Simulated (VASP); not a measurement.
# YCu (Fm-3m) in VASP: a series of runs

One crystal, YCu, is run at these levels: PBE, LDA, PBEsol; tasks: single point, band structure.

Everything below comes from runs of VASP 6.6.1. Logs are shortened: lines on timing, memory, paths and dates and some standing lists are left out, and cuts for length are marked.

## (1) The structure

It takes space group Fm-3m (No. 225, cubic). The conventional cell has a = 5.756 Å, b = 5.756 Å, c = 5.756 Å, α = 90.00°, β = 90.00°, γ = 90.00°. Y (site symmetry m-3m) is surrounded by 6 Cu at 2.88 Å. Cu (site symmetry m-3m) is surrounded by 6 Y at 2.88 Å.

The cell was built by a generator and needn't be a form met in nature.

## (2) Single point, PBE, 23.83 Å³/atom (strain = -0.04)

File INCAR:

```
SYSTEM = YCu
ALGO = Normal
EDIFF = 1E-6
ENCUT = 520
GGA = PE
ISIF = 2
ISMEAR = -1
LASPH = .True.
LCHARG = .True.
LELF = .True.
LREAL = .False.
LVHAR = .True.
LWAVE = .False.
NELM = 100
PREC = Accurate
SIGMA = 0.05
```

File KPOINTS:

```
k-points
0
Gamma
  8 8 8
  0 0 0
```

File POSCAR:

```
YCu
1.0
   -0.0575600000      2.8780000000      2.8780000000
    2.8780000000     -0.0575600000      2.8780000000
    2.8204400000      2.8204400000      0.0000000000
Y Cu
1 1
Direct
    0.5000000000      0.5000000000      0.5000000000
    0.0000000000      0.0000000000      0.0000000000
```

Potentials or basis: VASP PAW PBE potentials, release 64 (Y_sv, Cu).

On the command line:

```console
cat potpaw_PBE.64/Y_sv/POTCAR potpaw_PBE.64/Cu/POTCAR > POTCAR
mpirun -np 1 vasp_std > vasp.out
```

OUTCAR:

```text
SYSTEM = YCu
   EDIFF = 1E-6
   ENCUT = 520
   GGA = PE
   ISIF = 2
   ISMEAR = -1
   LASPH = .True.
   LREAL = .False.
   NELM = 100
   PREC = Accurate

 ion  position               nearest neighbor table
   1  0.500  0.500  0.500-   2 2.88   2 2.88   2 2.88   2 2.88   2 2.88   2 2.88
   2  0.000  0.000  0.000-   1 2.88   1 2.88   1 2.88   1 2.88   1 2.88   1 2.88

  LATTYP: Found a body centered orthorhombic cell.
 ALAT       =     3.9887044999
 B/A-ratio  =     1.0408163265
 C/A-ratio  =     1.4430750636

  Lattice vectors:

 A1 = (   0.0575600000,  -2.8780000000,  -2.8780000000)
 A2 = (  -0.0575600000,   2.8780000000,  -2.8780000000)
 A3 = (   2.8780000000,  -0.0575600000,   2.8780000000)

Analysis of symmetry for initial positions (statically):
=====================================================================
 Subroutine PRICEL returns:
 Original cell was already a primitive cell.

 Routine SETGRP: Setting up the symmetry group for a
 body centered orthorhombic supercell.

 Subroutine GETGRP returns: Found  8 space group operations
 (whereof  8 operations were pure point group operations)
 out of a pool of  8 trial point group operations.

The static configuration has the point symmetry D_2h.

Analysis of symmetry for dynamics (positions and initial velocities):
=====================================================================
 Subroutine PRICEL returns:
 Original cell was already a primitive cell.

 Routine SETGRP: Setting up the symmetry group for a
 body centered orthorhombic supercell.

 Subroutine GETGRP returns: Found  8 space group operations
 (whereof  8 operations were pure point group operations)
 out of a pool of  8 trial point group operations.

The dynamic configuration has the point symmetry D_2h.

 Subroutine INISYM returns: Found  8 space group operations
 (whereof  8 operations are pure point group operations),
 and found     1 'primitive' translations

----------------------------------------------------------------------------------------

                                     Primitive cell

  volume of cell :      47.6572

  direct lattice vectors                    reciprocal lattice vectors
    -0.057560000  2.878000000  2.878000000    -0.170325253  0.170325253  0.173731758
     2.878000000 -0.057560000  2.878000000     0.170325253 -0.170325253  0.173731758
     2.820440000  2.820440000  0.000000000     0.177277304  0.177277304 -0.173731758

  length of vectors
     4.070513623  4.070513623  3.988704500     0.296991763  0.296991763  0.305020014

  position of ions in fractional coordinates (direct lattice)
     0.500000000  0.500000000  0.500000000
     0.000000000  0.000000000  0.000000000

  ion indices of the primitive-cell ions
   primitive index   ion index
                 1           1
                 2           2

----------------------------------------------------------------------------------------

 KPOINTS: k-points

Automatic generation of k-mesh.
 Grid dimensions read from file:
 generate k-points for:    8    8    8

 Generating k-lattice:

  Cartesian coordinates                     Fractional coordinates (reciprocal lattice)
    -0.021290657  0.021290657  0.021716470     0.125000000  0.000000000  0.000000000
     0.021290657 -0.021290657  0.021716470     0.000000000  0.125000000  0.000000000
     0.022159663  0.022159663 -0.021716470     0.000000000  0.000000000  0.125000000

  Length of vectors
     0.037123970  0.037123970  0.038127502

  Shift w.r.t. Gamma in fractional coordinates (k-lattice)
     0.000000000  0.000000000  0.000000000

 Subroutine IBZKPT returns following result:
 ===========================================

 Found     95 irreducible k-points:

 Following reciprocal coordinates:
            Coordinates               Weight
  0.000000  0.000000  0.000000      1.000000
  0.125000  0.000000  0.000000      4.000000
  0.250000  0.000000  0.000000      4.000000
  0.375000  0.000000  0.000000      4.000000
  0.500000  0.000000  0.000000      2.000000
  0.125000  0.125000  0.000000      2.000000
[... 16 lines left out ...]
  0.125000  0.000000  0.125000      4.000000
  0.250000  0.000000  0.125000      8.000000
 [... further k-points ...]
   k-points           NKPTS =     95   k-points in BZ     NKDIM =     95   number of bands    NBANDS=     15
   number of dos      NEDOS =    301   number of ions     NIONS =      2
   total plane-waves  NPLWV =  27000
   dimension x,y,z NGX =    30 NGY =   30 NGZ =   30
   dimension x,y,z NGXF=    60 NGYF=   60 NGZF=   60
   ions per type =               1   1
   NGX,Y,Z   is equivalent  to a cutoff of  12.25, 12.25, 12.50 a.u.
   NGXF,Y,Z  is equivalent  to a cutoff of  24.50, 24.50, 25.01 a.u.
 SYSTEM =  YCu
   PREC   = accura    normal or accurate (medium, high low for compatibility)
   ISTART =      0    job   : 0-new  1-cont  2-samecut
   ICHARG =      2    charge: 1-file 2-atom 10-const
   ISPIN  =      1    spin polarized calculation?
   LNONCOLLINEAR =      F non collinear calculations
   LSORBIT =      F    spin-orbit coupling
   LASPH  =      T    aspherical Exc in radial PAW
   ENCUT  =  520.0 eV  38.22 Ry    6.18 a.u.   7.57  7.57  7.42*2*pi/ulx,y,z
   NELM   =    100;   NELMIN=  2; NELMDL= -5     # of ELM steps
   EDIFF  = 0.1E-05   stopping-criterion for ELM
   LREAL  =      F    real-space projection
   EDIFFG = 0.1E-04   stopping-criterion for IOM
   NSW    =      0    number of steps for IOM
   IBRION =     -1    ionic relax: 0-MD 1-quasi-New 2-CG
   NFREE  =      0    steps in history (QN), initial steepest desc. (CG)
   ISIF   =      2    stress and relaxation
   ISYM   =      2    0-nonsym 1-usesym 2-fastsym
   POTIM  = 0.5000    time-step for ionic-motion
   TEBEG  =    0.0;   TEEND  =   0.0 temperature during run
   PSTRESS=    0.0 pullay stress
   NELECT =      22.0000    total number of electrons
   NUPDOWN=      -1.0000    fix difference up-down
   EMIN   =  10.00;   EMAX   =-10.00  energy-range for DOS
   EFERMI =   0.00;   METHOD = LEGACY
   ISMEAR =    -1;   SIGMA  =   0.05  broadening in eV -4-tet -1-fermi 0-gaus
   EFERMI_NEDOS =   21; number of points for ismear=-14 and -15
   IALGO  =     38    algorithm
   IMIX   =      4    mixing-type and parameters
     AMIX     =   0.40;   BMIX     =  1.00
     AMIX_MAG =   1.60;   BMIX_MAG =  1.00
  volume/ion in A,a.u.               =      23.83       160.80
  Fermi-wavevector in a.u.,A,eV,Ry     =   1.265240  2.390957 21.780639  1.600832
  Thomas-Fermi vector in A             =   2.398503
   LORBIT       =      0    0 simple, 1 ext, 2 COOP (PROOUT), +10 PAW based schemes
   GGA     = PE    functional components
   LHFCALC =     F    Hartree Fock is set to
   AEXX    =    0.0000 exact exchange contribution
   IVDW    =     0    specifies the selected vdW correction
   LEPSILON=     F    determine dielectric tensor
   LRPA    =     F    only Hartree local field effects (RPA)
 non-spin polarized calculation
  energy-cutoff  :      520.00
  volume of cell :       47.66
 maximum number of plane-waves:      1303
   NGX = 15   NGY = 15   NGZ = 15

 number of electron      21.9999994 magnetization

 Free energy of the ion-electron system (eV)
  ---------------------------------------------------
  ext. energy  EPLUGINS =         0.00000000
  ---------------------------------------------------
  free energy    TOTEN  =       -10.23784142 eV

  energy without entropy =      -10.21842707  energy(sigma->0) =      -10.22813425

 E-fermi :   3.8362     XC(G=0): -10.0164

 val. band max:        3.8310136437   @ k =  -0.3750  -0.3750   0.3750
 cond. band min:       3.8424570364   @ k =  -0.2500   0.3750   0.2500
 fundamental gap:      0.0114433927
 Fermi energy:         3.8362268118

 k-point     1 :       0.0000    0.0000    0.0000
  band No.  band energies     occupation
      1     -39.1295      2.00000
      2     -19.0318      2.00000
      3     -19.0234      2.00000
      4     -19.0139      2.00000
      5      -2.1997      2.00000
      6       0.2988      2.00000
      7       0.3030      2.00000
      8       0.3973      2.00000
      9       0.4357      2.00000
     10       0.4731      2.00000
     11       5.7255      0.00000
     12       5.8234      0.00000
     13       5.9741      0.00000
     14       7.1207      0.00000
     15       7.1233      0.00000

 k-point     2 :       0.1250    0.0000    0.0000
  band No.  band energies     occupation
      1     -39.1278      2.00000
      2     -19.0548      2.00000
      3     -19.0293      2.00000
      4     -19.0180      2.00000
      5      -1.9386      2.00000
      6       0.3461      2.00000
      7       0.3513      2.00000
      8       0.4114      2.00000
      9       0.4676      2.00000
     10       0.5114      2.00000
     11       5.2924      0.00000
     12       5.7160      0.00000
     13       5.9317      0.00000
     14       6.7073      0.00000
     15       6.7431      0.00000

 k-point     3 :       0.2500    0.0000    0.0000
  band No.  band energies     occupation
      1     -39.1237      2.00000
      2     -19.1152      2.00000
      3     -19.0378      2.00000
      4     -19.0278      2.00000
      5      -1.1977      2.00000
      6       0.4403      2.00000
      7       0.4695      2.00000
      8       0.4755      2.00000
      9       0.5654      2.00000
     10       0.6076      2.00000
     11       4.1958      0.00150
     12       5.1120      0.00000
     13       5.3341      0.00000
     14       6.6711      0.00000
     15       6.7845      0.00000

 k-point     4 :       0.3750    0.0000    0.0000
  band No.  band energies     occupation
      1     -39.1195      2.00000
      2     -19.1750      2.00000
      3     -19.0459      2.00000
      4     -19.0376      2.00000
      5      -0.1395      2.00000
      6       0.5350      2.00000
      7       0.5946      2.00000
      8       0.6039      2.00000
      9       0.6885      2.00000
     10       0.7216      2.00000
     11       2.8490      2.00000
     12       4.4363      0.00001
     13       4.6656      0.00000
     14       7.0459      0.00000
     15       7.2240      0.00000
[... 307 lines left out ...]
 k-point    22 :       0.0000    0.0000    0.1250
  band No.  band energies     occupation
      1     -39.1275      2.00000
      2     -19.0456      2.00000
      3     -19.0359      2.00000
      4     -19.0248      2.00000
      5      -1.9255      2.00000
      6       0.3465      2.00000
      7       0.3487      2.00000
      8       0.4423      2.00000
      9       0.4547      2.00000
     10       0.4964      2.00000
     11       5.4610      0.00000
     12       5.6840      0.00000
     13       5.8766      0.00000
     14       6.6221      0.00000
     15       6.6545      0.00000

 k-point    23 :       0.1250    0.0000    0.1250
  band No.  band energies     occupation
      1     -39.1270      2.00000
      2     -19.0523      2.00000
      3     -19.0327      2.00000
      4     -19.0305      2.00000
      5      -1.8515      2.00000
      6       0.3233      2.00000
      7       0.3768      2.00000
      8       0.4028      2.00000
      9       0.5142      2.00000
     10       0.5211      2.00000
     11       5.4969      0.00000
     12       5.6927      0.00000
     13       5.8046      0.00000
     14       5.8564      0.00000
     15       7.2091      0.00000

 k-point    24 :       0.2500    0.0000    0.1250
  band No.  band energies     occupation
      1     -39.1238      2.00000
      2     -19.0970      2.00000
      3     -19.0432      2.00000
      4     -19.0362      2.00000
      5      -1.3013      2.00000
      6       0.3581      2.00000
      7       0.3888      2.00000
      8       0.5264      2.00000
      9       0.5976      2.00000
     10       0.6151      2.00000
     11       4.5079      0.00000
     12       5.0321      0.00000
     13       5.5199      0.00000
     14       6.1759      0.00000
     15       7.1882      0.00000

 [... further k-points ...]

------------------------ aborting loop because EDIFF is reached ----------------------------------------

  FORCE on cell =-STRESS in cart. coord.  units (eV):
  Direction    XX          YY          ZZ          XY          YZ          ZX
  --------------------------------------------------------------------------------------
  -------------------------------------------------------------------------------------
  Total        0.0379668      0.0379668      0.0399209      0.0678499      0.0000000      0.0000000
  in kB        1.2763981      1.2763981      1.3420926      2.2810309      0.0000000      0.0000000
  external PRESSURE =       1.2982963 kB  Pullay stress =       0.0000000 kB

 VOLUME and BASIS-vectors are now :
 -----------------------------------------------------------------------------
  energy-cutoff  :      520.00
  volume of cell :       47.66
      direct lattice vectors                 reciprocal lattice vectors
    -0.057560000  2.878000000  2.878000000    -0.170325253  0.170325253  0.173731758
     2.878000000 -0.057560000  2.878000000     0.170325253 -0.170325253  0.173731758
     2.820440000  2.820440000  0.000000000     0.177277304  0.177277304 -0.173731758

 POSITION                                       TOTAL-FORCE (eV/Angst)
 -----------------------------------------------------------------------------------
      2.82044      2.82044      2.87800         0.000000     -0.000000      0.000000
      0.00000      0.00000      0.00000        -0.000000      0.000000     -0.000000
 -----------------------------------------------------------------------------------
    total drift:                               -0.000000      0.000000      0.000000

  FREE ENERGIE OF THE ION-ELECTRON SYSTEM (eV)
  ---------------------------------------------------
  free  energy   TOTEN  =       -10.2378414247 eV

  energy  without entropy=      -10.2184270697  energy(sigma->0) =      -10.22813425
```

It took 74 s on 1 thread of Intel Xeon Platinum 8488C (Sapphire Rapids), shared host; peak memory 0.24 GiB.

Results:

* Free energy: -10.2378 eV
* Pressure: 0.1 GPa
* Band gap on the k mesh: none (metal or under the smearing width)

## (3) Single point, PBE, 23.84 Å³/atom (strain = -0.02)

INCAR is that of step 2.

KPOINTS is that of step 2.

File POSCAR:

```
YCu
1.0
   -0.0287800000      2.8780000000      2.8780000000
    2.8780000000     -0.0287800000      2.8780000000
    2.8492200000      2.8492200000      0.0000000000
Y Cu
1 1
Direct
    0.5000000000      0.5000000000      0.5000000000
    0.0000000000      0.0000000000      0.0000000000
```

Potentials or basis: VASP PAW PBE potentials, release 64 (Y_sv, Cu).

On the command line:

```console
cat potpaw_PBE.64/Y_sv/POTCAR potpaw_PBE.64/Cu/POTCAR > POTCAR
mpirun -np 1 vasp_std > vasp.out
```

Run time: 1.9 min. Hardware: 1 thread of Intel Xeon Platinum 8488C (Sapphire Rapids), shared host; peak memory 0.24 GiB.

The run converged. Its results:

```
Free energy            : -10.2388 eV
Pressure               : 0.1 GPa
Band gap on the k mesh : none (metal or under the smearing width)
```

[end of part 1 of 2]
